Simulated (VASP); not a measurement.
Input:

```
Ag2S
1.0
    0.00000     3.09016     3.09016
    3.09016     0.00000     3.09016
    3.09016     3.09016     0.00000
Ag S
2 1
Direct
  0.75000   0.75000   0.75000
  0.25000   0.25000   0.25000
  0.00000   0.00000   0.00000
```

Computed with r2SCAN meta-GGA, VASP's PBE PAW potentials (set 64) (plane waves; VASP 6.6.1). Settings: 400 eV cut-off, 8×8×8 Γ-centred mesh, first-order Methfessel-Paxton smearing of 0.10 eV, potentials Ag S.

**Question.** Estimate the energy per atom (σ→0), band gap (on the k-mesh) with the smallest direct gap where there is one.

**Answer.** 
The band gap (on the k-mesh) is none (metal, semimetal or under 0.01 eV) and the energy per atom (σ→0) is -16.971 eV/atom.

The structure comes from a computed database's Ag2S entry (Fm-3m); how it stands against other phases isn't given here. It was relaxed first. The start is the result of an earlier pass.
